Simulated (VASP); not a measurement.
# WSeS in VASP: single point with PBEsol+D3(BJ)

Aim: the single point of WSeS with PBEsol+D3(BJ).

All numbers are computed with VASP 6.6.1; they aren't measurements. Logs are shortened: lines on timing, memory, paths and dates and some standing lists are left out, and cuts for length are marked.

**1. The structure**

The cell holds a slab with vacuum, 3 atoms: a = 3.149 Å, b = 3.149 Å, c = 24.520 Å, α = 90.00°, β = 90.00°, γ = 120.00°.

The cell was built by a generator and needn't be a form met in nature.

**2. Single point, PBEsol+D3(BJ)**

Input file INCAR:

```
SYSTEM = WSeS
PREC = Accurate
ENCUT = 520
EDIFF = 1E-7
ISMEAR = 0
SIGMA = 0.04
LREAL = .FALSE.
LASPH = .TRUE.
NELM = 100
ALGO = Fast
ISIF = 2
LWAVE = .FALSE.
LCHARG = .TRUE.
LDIPOL = .TRUE.
IDIPOL = 3
DIPOL = 0.5 0.5 0.618
GGA = PS
IVDW = 12
LELF = .TRUE.
LVHAR = .TRUE.
LVACPOTAV = .TRUE.
NBANDS = 20
```

Input file KPOINTS:

```
Automatic mesh
0
G
  12 12 1
  0 0 0
```

Input file POSCAR:

```
WSeS
1.0
    3.1489957537      0.0000000000      0.0000000000
   -1.5744978769      2.7271103191      0.0000000000
    0.0000000000      0.0000000000     24.5200000000
S W Se
1 1 1
Direct
    0.0000000000      0.0000000000      0.5529830092
    0.3333333333      0.6666666667      0.6160451798
    0.0000000000      0.0000000000      0.6864299484
```

Potentials or basis: VASP PAW PBE potentials, release 64 (S, W_sv, Se).

The run is started by

```console
> cat potpaw_PBE.64/S/POTCAR potpaw_PBE.64/W_sv/POTCAR potpaw_PBE.64/Se/POTCAR > POTCAR
> mpirun -np 1 vasp_std > vasp.out
```

OUTCAR:

```text
SYSTEM = WSeS
   PREC = Accurate
   ENCUT = 520
   EDIFF = 1E-7
   ISMEAR = 0
   LREAL = .FALSE.
   LASPH = .TRUE.
   NELM = 100
   ISIF = 2
   GGA = PS
   IVDW = 12
 IVDW          = 12

 ion  position               nearest neighbor table
   1  0.000  0.000  0.553-   2 2.39   2 2.39   2 2.39
   2  0.333  0.667  0.616-   1 2.39   1 2.39   1 2.39   3 2.51   3 2.51   3 2.51
   3  0.000  0.000  0.686-   2 2.51   2 2.51   2 2.51

  LATTYP: Found a hexagonal cell.
 ALAT       =     3.1489957537
 C/A-ratio  =     7.7866094202

  Lattice vectors:

 A1 = (   3.1489957537,   0.0000000000,   0.0000000000)
 A2 = (  -1.5744978769,   2.7271103191,   0.0000000000)
 A3 = (   0.0000000000,   0.0000000000,  24.5200000000)

Analysis of symmetry for initial positions (statically):
=====================================================================
 Subroutine PRICEL returns:
 Original cell was already a primitive cell.

 Routine SETGRP: Setting up the symmetry group for a
 hexagonal supercell.

 Subroutine GETGRP returns: Found  6 space group operations
 (whereof  6 operations were pure point group operations)
 out of a pool of 24 trial point group operations.

The static configuration has the point symmetry C_3v.

Analysis of symmetry for dynamics (positions and initial velocities):
=====================================================================
 Subroutine PRICEL returns:
 Original cell was already a primitive cell.

 Routine SETGRP: Setting up the symmetry group for a
 hexagonal supercell.

 Subroutine GETGRP returns: Found  6 space group operations
 (whereof  6 operations were pure point group operations)
 out of a pool of 24 trial point group operations.

The dynamic configuration has the point symmetry C_3v.

 Subroutine INISYM returns: Found  6 space group operations
 (whereof  6 operations are pure point group operations),
 and found     1 'primitive' translations

----------------------------------------------------------------------------------------

                                     Primitive cell

  volume of cell :     210.5694

  direct lattice vectors                    reciprocal lattice vectors
     3.148995754  0.000000000  0.000000000     0.317561559  0.183344251  0.000000000
    -1.574497877  2.727110319  0.000000000     0.000000000  0.366688503  0.000000000
     0.000000000  0.000000000 24.520000000     0.000000000  0.000000000  0.040783034

  length of vectors
     3.148995754  3.148995754 24.520000000     0.366688503  0.366688503  0.040783034

[... 81 lines left out ...]
   NFREE  =      0    steps in history (QN), initial steepest desc. (CG)
   ISIF   =      2    stress and relaxation
   ISYM   =      2    0-nonsym 1-usesym 2-fastsym
   POTIM  = 0.5000    time-step for ionic-motion
   TEBEG  =    0.0;   TEEND  =   0.0 temperature during run
   PSTRESS=    0.0 pullay stress
   NELECT =      26.0000    total number of electrons
   NUPDOWN=      -1.0000    fix difference up-down
   EMIN   =  10.00;   EMAX   =-10.00  energy-range for DOS
   EFERMI =   0.00;   METHOD = LEGACY
   ISMEAR =     0;   SIGMA  =   0.04  broadening in eV -4-tet -1-fermi 0-gaus
   EFERMI_NEDOS =   21; number of points for ismear=-14 and -15
   IALGO  =     68    algorithm
   IMIX   =      4    mixing-type and parameters
     AMIX     =   0.40;   BMIX     =  1.00
     AMIX_MAG =   1.60;   BMIX_MAG =  1.00
  volume/ion in A,a.u.               =      70.19       473.66
  Fermi-wavevector in a.u.,A,eV,Ry     =   0.815206  1.540517  9.041906  0.664561
  Thomas-Fermi vector in A             =   1.925252
   LORBIT       =      0    0 simple, 1 ext, 2 COOP (PROOUT), +10 PAW based schemes
   GGA     = PS    functional components
   LHFCALC =     F    Hartree Fock is set to
   AEXX    =    0.0000 exact exchange contribution
   IVDW    =    12    specifies the selected vdW correction
   LEPSILON=     F    determine dielectric tensor
   LRPA    =     F    only Hartree local field effects (RPA)
 non-spin polarized calculation
 RMM-DIIS sequential band-by-band and
 Gauss-broadening in eV      SIGMA  =   0.04
  energy-cutoff  :      520.00
  volume of cell :      210.57
 maximum number of plane-waves:      5696
 NGX is ok and might be reduce to    24
   NGX = 11   NGY = 11   NGZ = 91

 dipolmoment           0.000000      0.000000      0.000018 electrons x Angstroem

 number of electron      25.9999998 magnetization

 dipolmoment           0.000000      0.000000     -0.033104 electrons x Angstroem

 Free energy of the ion-electron system (eV)
  ---------------------------------------------------
  ext. energy  EPLUGINS =         0.00000000
  ---------------------------------------------------
  free energy    TOTEN  =       -24.17837168 eV

  energy without entropy =      -24.17837168  energy(sigma->0) =      -24.17837168

 E-fermi :  -1.9160     XC(G=0):  -3.3086

 val. band max:       -2.2516509379   @ k =   0.3333   0.3333   0.0000
 cond. band min:      -0.5032670286   @ k =   0.1667   0.1667   0.0000
 fundamental gap:      1.7483839093
 Fermi energy:        -1.9159848125

 k-point     1 :       0.0000    0.0000    0.0000
  band No.  band energies     occupation
      1     -76.0611      2.00000
      2     -40.3851      2.00000
      3     -40.1423      2.00000
      4     -40.1423      2.00000
      5     -17.3720      2.00000
      6     -15.7951      2.00000
[... 426 lines left out ...]
     19       4.8400      0.00000
     20       6.9449      0.00000

------------------------ aborting loop because EDIFF is reached ----------------------------------------

 Edisp (eV)   -0.83359

 E8    (eV) :    -0.5722

  FORCE on cell =-STRESS in cart. coord.  units (eV):
  Direction    XX          YY          ZZ          XY          YZ          ZX
  --------------------------------------------------------------------------------------
  -------------------------------------------------------------------------------------
  Total       1.15806     1.15806     0.31789    -0.00000    -0.00000     0.00000
  in kB       8.81140     8.81140     2.41879    -0.00000    -0.00000     0.00000
  external pressure =        6.68 kB  Pullay stress =        0.00 kB

 VOLUME and BASIS-vectors are now :
 -----------------------------------------------------------------------------
  energy-cutoff  :      520.00
  volume of cell :      210.57
      direct lattice vectors                 reciprocal lattice vectors
     3.148995754  0.000000000  0.000000000     0.317561559  0.183344251  0.000000000
    -1.574497877  2.727110319  0.000000000     0.000000000  0.366688503  0.000000000
     0.000000000  0.000000000 24.520000000     0.000000000  0.000000000  0.040783034

 POSITION                                       TOTAL-FORCE (eV/Angst)
 -----------------------------------------------------------------------------------
      0.00000      0.00000     13.55914        -0.000000     -0.000000     -0.138500
     -0.00000      1.81807     15.10543         0.000000      0.000000      0.065267
      0.00000      0.00000     16.83126        -0.000000     -0.000000      0.073233
 -----------------------------------------------------------------------------------
    total drift:                                0.000000     -0.000000      0.000013

  FREE ENERGIE OF THE ION-ELECTRON SYSTEM (eV)
  ---------------------------------------------------
  free  energy   TOTEN  =       -25.0119604734 eV

  energy  without entropy=      -25.0119604734  energy(sigma->0) =      -25.01196047

 vacuum level on the upper side and lower side of the slab         2.789         3.487
```

OSZICAR:

```text
N       E                     dE             d eps       ncg     rms          rms(c)
DAV:   1     0.185269548009E+03    0.18527E+03   -0.13283E+04   912   0.102E+03
DAV:   2    -0.958679767820E+01   -0.19486E+03   -0.19011E+03  1024   0.234E+02
DAV:   3    -0.250532738713E+02   -0.15466E+02   -0.15382E+02  1052   0.665E+01
[... 17 lines left out ...]
RMM:  21    -0.241783701362E+02   -0.17779E-05   -0.97734E-08   741   0.128E-03    0.317E-04
RMM:  22    -0.241783713330E+02   -0.11967E-05   -0.58227E-08   688   0.804E-04    0.230E-04
RMM:  23    -0.241783714823E+02   -0.14937E-06   -0.79816E-09   461   0.467E-04    0.172E-04
RMM:  24    -0.241783716668E+02   -0.18447E-06   -0.81023E-09   469   0.419E-04    0.481E-05
RMM:  25    -0.241783716758E+02   -0.90295E-08   -0.15359E-09   325   0.342E-04
   1 F= -.25011960E+02 E0= -.25011960E+02  d E =-.818849E-34
```

stdout:

```text
POSCAR found type information on POSCAR S W Se
 POSCAR found :  3 types and       3 ions
 scaLAPACK will be used
 -----------------------------------------------------------------------------
|                                                                             |
[... 23 lines left out ...]
|     field-free region was found. Please increase the size of  your cell     |
|     in the dimension of the dipole correction to obtain accurate            |
|     workfunction values.                                                    |
|                                                                             |
 -----------------------------------------------------------------------------
```

Wall time 2 min (1 thread of Intel Xeon Platinum 8488C (Sapphire Rapids), shared host); peak memory 0.37 GiB.

Results:

| Quantity | Value |
| --- | --- |
| Free energy | -25.0120 eV |
| Largest force | 0.139 eV/Å |
| Band gap on the k mesh | 1.75 eV, indirect (least direct gap 2.09 eV) |
| Dispersion energy per atom | -0.278 eV |
| Ionisation potential of the upper face | 5.04 eV |

Forces in eV/Å, atoms in the order of the input:
```
S    0.000  0.000 -0.139
W    0.000  0.000  0.065
Se   0.000  0.000  0.073
```

Caveat: the PAW data sets were made with another functional, which shifts forces and pressure a little; spin-orbit coupling is left out, which moves the levels of the heavy elements. A hybrid or GW would open this gap; PBEsol tends to underestimate it.
